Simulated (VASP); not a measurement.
# TaGa3 (I4/mmm) in VASP: notebook

TaGa3 is run at these levels: PBEsol; tasks: single point.

Everything below comes from runs of VASP 6.6.1. Logs are shortened: lines on timing, memory, paths and dates and some standing lists are left out, and cuts for length are marked.

### 1 The cell of the first run

It takes space group I4/mmm (No. 139, tetragonal). Conventional cell: a = 3.776 Å, b = 3.776 Å, c = 8.636 Å, α = 90.00°, β = 90.00°, γ = 90.00°. Ta (site symmetry 4/mmm) has 12 Ga at 2.67 to 2.87 Å within 3.5 Å. Ga (site symmetry 4/mmm) has 4 Ta at 2.67 Å and 8 Ga at 2.87 Å within 3.5 Å. Ga (site symmetry -4m2) has 8 Ga at 2.67 to 2.87 Å and 4 Ta at 2.87 Å within 3.5 Å.

### 2 Single point, PBEsol

INCAR reads:

```
SYSTEM = TaGa3
ALGO = Normal
EDIFF = 1E-6
ENCUT = 520
GGA = PS
ISIF = 2
ISMEAR = -1
LASPH = .True.
LCHARG = .True.
LELF = .True.
LREAL = .False.
LVHAR = .True.
LWAVE = .False.
NBANDS = 33
NELM = 80
PREC = Accurate
SIGMA = 0.05
```

KPOINTS reads:

```
k-points
0
Gamma
  13 13 13
  0 0 0
```

POSCAR reads:

```
TaGa3
1.0
   -1.8880692250      1.8880692250      4.3180087166
    1.8880692250     -1.8880692250      4.3180087166
    1.8880692250      1.8880692250     -4.3180087166
Ta Ga
1 3
Direct
    0.0000000000      0.0000000000      0.0000000000
    0.5000000000      0.5000000000      0.0000000000
    0.7500000000      0.2500000000      0.5000000000
    0.2500000000      0.7500000000      0.5000000000
```

Potentials or basis: VASP PAW PBE potentials, release 64 (Ta_pv, Ga_d).

Started as:

```
cat potpaw_PBE.64/Ta_pv/POTCAR potpaw_PBE.64/Ga_d/POTCAR > POTCAR
mpirun -np 1 vasp_std > vasp.out
```

OUTCAR:

```text
SYSTEM = TaGa3
   EDIFF = 1E-6
   ENCUT = 520
   GGA = PS
   ISIF = 2
   ISMEAR = -1
   LASPH = .True.
   LREAL = .False.
   NELM = 80
   PREC = Accurate

 ion  position               nearest neighbor table
   1  0.000  0.000  0.000-   2 2.67   2 2.67   2 2.67   2 2.67   4 2.87   3 2.87   4 2.87   3 2.87
                             3 2.87   3 2.87   4 2.87   4 2.87
   2  0.500  0.500  0.000-   1 2.67   1 2.67   1 2.67   1 2.67   4 2.87   3 2.87   4 2.87   3 2.87
                             4 2.87   4 2.87   3 2.87   3 2.87
   3  0.750  0.250  0.500-   4 2.67   4 2.67   4 2.67   4 2.67   2 2.87   1 2.87   2 2.87   1 2.87
                             2 2.87   2 2.87   1 2.87   1 2.87
   4  0.250  0.750  0.500-   3 2.67   3 2.67   3 2.67   3 2.67   2 2.87   1 2.87   2 2.87   1 2.87
                             1 2.87   1 2.87   2 2.87   2 2.87

  LATTYP: Found a body centered tetragonal cell.
 ALAT       =     3.7761384500
 C/A-ratio  =     2.2869970335

  Lattice vectors:

 A1 = (  -1.8880692250,   1.8880692250,   4.3180087166)
 A2 = (   1.8880692250,  -1.8880692250,   4.3180087166)
 A3 = (   1.8880692250,   1.8880692250,  -4.3180087166)

Analysis of symmetry for initial positions (statically):
=====================================================================
 Subroutine PRICEL returns:
 Original cell was already a primitive cell.

 Routine SETGRP: Setting up the symmetry group for a
 body centered tetragonal supercell.

 Subroutine GETGRP returns: Found 16 space group operations
 (whereof 16 operations were pure point group operations)
 out of a pool of 16 trial point group operations.

The static configuration has the point symmetry D_4h.

Analysis of symmetry for dynamics (positions and initial velocities):
=====================================================================
 Subroutine PRICEL returns:
 Original cell was already a primitive cell.

 Routine SETGRP: Setting up the symmetry group for a
 body centered tetragonal supercell.

 Subroutine GETGRP returns: Found 16 space group operations
 (whereof 16 operations were pure point group operations)
 out of a pool of 16 trial point group operations.

The dynamic configuration has the point symmetry D_4h.

 Subroutine INISYM returns: Found 16 space group operations
 (whereof 16 operations are pure point group operations),
 and found     1 'primitive' translations

----------------------------------------------------------------------------------------

[... 96 lines left out ...]
   EDIFF  = 0.1E-05   stopping-criterion for ELM
   LREAL  =      F    real-space projection
   EDIFFG = 0.1E-04   stopping-criterion for IOM
   NSW    =      0    number of steps for IOM
   IBRION =     -1    ionic relax: 0-MD 1-quasi-New 2-CG
   NFREE  =      0    steps in history (QN), initial steepest desc. (CG)
   ISIF   =      2    stress and relaxation
   ISYM   =      2    0-nonsym 1-usesym 2-fastsym
   POTIM  = 0.5000    time-step for ionic-motion
   TEBEG  =    0.0;   TEEND  =   0.0 temperature during run
   PSTRESS=    0.0 pullay stress
   NELECT =      50.0000    total number of electrons
   NUPDOWN=      -1.0000    fix difference up-down
   EMIN   =  10.00;   EMAX   =-10.00  energy-range for DOS
   EFERMI =   0.00;   METHOD = LEGACY
   ISMEAR =    -1;   SIGMA  =   0.05  broadening in eV -4-tet -1-fermi 0-gaus
   EFERMI_NEDOS =   21; number of points for ismear=-14 and -15
   IALGO  =     38    algorithm
   IMIX   =      4    mixing-type and parameters
     AMIX     =   0.40;   BMIX     =  1.00
     AMIX_MAG =   1.60;   BMIX_MAG =  1.00
  volume/ion in A,a.u.               =      15.39       103.88
  Fermi-wavevector in a.u.,A,eV,Ry     =   1.527349  2.886272 31.739618  2.332796
  Thomas-Fermi vector in A             =   2.635258
   LORBIT       =      0    0 simple, 1 ext, 2 COOP (PROOUT), +10 PAW based schemes
   GGA     = PS    functional components
   LHFCALC =     F    Hartree Fock is set to
   AEXX    =    0.0000 exact exchange contribution
   IVDW    =     0    specifies the selected vdW correction
   LEPSILON=     F    determine dielectric tensor
   LRPA    =     F    only Hartree local field effects (RPA)
 non-spin polarized calculation
  energy-cutoff  :      520.00
  volume of cell :       61.57
 maximum number of plane-waves:      1673
 NGX is ok and might be reduce to    40
   NGX = 19   NGY = 19   NGZ = 19

 number of electron      49.9999998 magnetization

 Free energy of the ion-electron system (eV)
  ---------------------------------------------------
  ext. energy  EPLUGINS =         0.00000000
  ---------------------------------------------------
  free energy    TOTEN  =       -23.51169147 eV

  energy without entropy =      -23.50433780  energy(sigma->0) =      -23.50801463

 E-fermi :   7.8057     XC(G=0): -12.5899

 val. band max:        7.7949410349   @ k =  -0.4615   0.4615   0.4615
 cond. band min:       7.8169771190   @ k =  -0.1538  -0.2308   0.1538
 fundamental gap:      0.0220360841
 Fermi energy:         7.8056654107

 k-point     1 :       0.0000    0.0000    0.0000
  band No.  band energies     occupation
      1     -27.0644      2.00000
      2     -27.0644      2.00000
      3     -26.8738      2.00000
      4      -7.8661      2.00000
      5      -7.7679      2.00000
      6      -7.7234      2.00000
[... 853 lines left out ...]
     32      14.0590      0.00000
     33      14.9317      0.00000

 [... further k-points ...]

------------------------ aborting loop because EDIFF is reached ----------------------------------------

  FORCE on cell =-STRESS in cart. coord.  units (eV):
  Direction    XX          YY          ZZ          XY          YZ          ZX
  --------------------------------------------------------------------------------------
  -------------------------------------------------------------------------------------
  Total        0.0961567      0.0961567      0.0764990      0.0000000      0.0000000      0.0000000
  in kB        2.5021343      2.5021343      1.9906147      0.0000000      0.0000000      0.0000000
  external PRESSURE =       2.3316277 kB  Pullay stress =       0.0000000 kB

 VOLUME and BASIS-vectors are now :
 -----------------------------------------------------------------------------
  energy-cutoff  :      520.00
  volume of cell :       61.57
      direct lattice vectors                 reciprocal lattice vectors
    -1.888069225  1.888069225  4.318008717     0.000000000  0.264820799  0.115794115
     1.888069225 -1.888069225  4.318008717     0.264820799  0.000000000  0.115794115
     1.888069225  1.888069225 -4.318008717     0.264820799  0.264820799  0.000000000

 POSITION                                       TOTAL-FORCE (eV/Angst)
 -----------------------------------------------------------------------------------
      0.00000      0.00000      0.00000         0.000000     -0.000000     -0.000000
      0.00000      0.00000      4.31801         0.000000     -0.000000     -0.000000
     -0.00000      1.88807      2.15900         0.000000      0.000000      0.000000
      1.88807     -0.00000      2.15900        -0.000000     -0.000000      0.000000
 -----------------------------------------------------------------------------------
    total drift:                               -0.000000     -0.000000      0.000000

  FREE ENERGIE OF THE ION-ELECTRON SYSTEM (eV)
  ---------------------------------------------------
  free  energy   TOTEN  =       -23.5116914676 eV

  energy  without entropy=      -23.5043377955  energy(sigma->0) =      -23.50801463
```

stdout:

```text
POSCAR found type information on POSCAR TaGa
 POSCAR found :  2 types and       4 ions
 scaLAPACK will be used
 -----------------------------------------------------------------------------
|                                                                             |
|                                                                             |
|     You enforced a specific xc type in the INCAR file but a different       |
|     I HOPE YOU KNOW WHAT YOU ARE DOING!                                     |
|                                                                             |
 -----------------------------------------------------------------------------

 LDA part: xc-table for (Slater+PW92), standard interpolation
 POSCAR, INCAR and KPOINTS ok, starting setup
 FFT: planning ... GRIDC
 FFT: planning ... GRID_SOFT
 FFT: planning ... GRID
 WAVECAR not read
 entering main loop
```

Run time: 8.5 min. Hardware: 1 thread of Intel Xeon Platinum 8488C (Sapphire Rapids), shared host; peak memory 0.48 GiB.

Results:

| Property | Result |
| --- | --- |
| Free energy | -23.5117 eV |
| Pressure | 0.2 GPa |
| Band gap on the k mesh | zero (bands 25 and 26 overlap by 0.68 eV) |

Caveat: the PAW data sets were made with another functional, which shifts forces and pressure a little; spin-orbit coupling is left out, which moves the levels of the heavy elements.

### 3 Single point, PBEsol

INCAR reads:

```
ALGO = Normal ; EDIFF = 1E-7
ENCUT = 520 ; GGA = PS
ISIF = 2 ; ISMEAR = -1
LASPH = T ; LCHARG = T
LELF = T ; LREAL = F
LVHAR = T ; LWAVE = F
NBANDS = 33 ; NELM = 80
PREC = Accurate ; SIGMA = 0.05
```

KPOINTS reads:

```
k-points
0
Gamma
  13 13 13
```

POSCAR is that of step 2.

Potentials or basis: VASP PAW PBE potentials, release 64 (Ta_pv, Ga_d).

Started as:

```
cat potpaw_PBE.64/Ta_pv/POTCAR potpaw_PBE.64/Ga_d/POTCAR > POTCAR
mpirun -np 1 vasp_std > vasp.out
```

Wall time 8.4 min (1 thread of Intel Xeon Platinum 8488C (Sapphire Rapids), shared host); peak memory 0.48 GiB.

Results (log left out):

```yaml
Free_energy: -23.5117 eV
Pressure: 0.3 GPa
Band_gap_on_the_k_mesh: zero (bands 25 and 26 overlap by 0.68 eV)
```

Levels at points of the mesh, in eV from the Fermi level:
| k point | band 22 | band 23 | band 24 | band 25 | band 26 | band 27 | band 28 | band 29 |
| --- | --- | --- | --- | --- | --- | --- | --- | --- |
| (0.00, 0.00, 0.00) | -2.95 | -2.59 | -2.59 | -0.41 | 0.53 | 1.35 | 1.35 | 3.30 |

Caveat: the PAW data sets were made with another functional, which shifts forces and pressure a little; spin-orbit coupling is left out, which moves the levels of the heavy elements.

The gap in the log of VASP goes by the Fermi energy; the results here count the filled bands.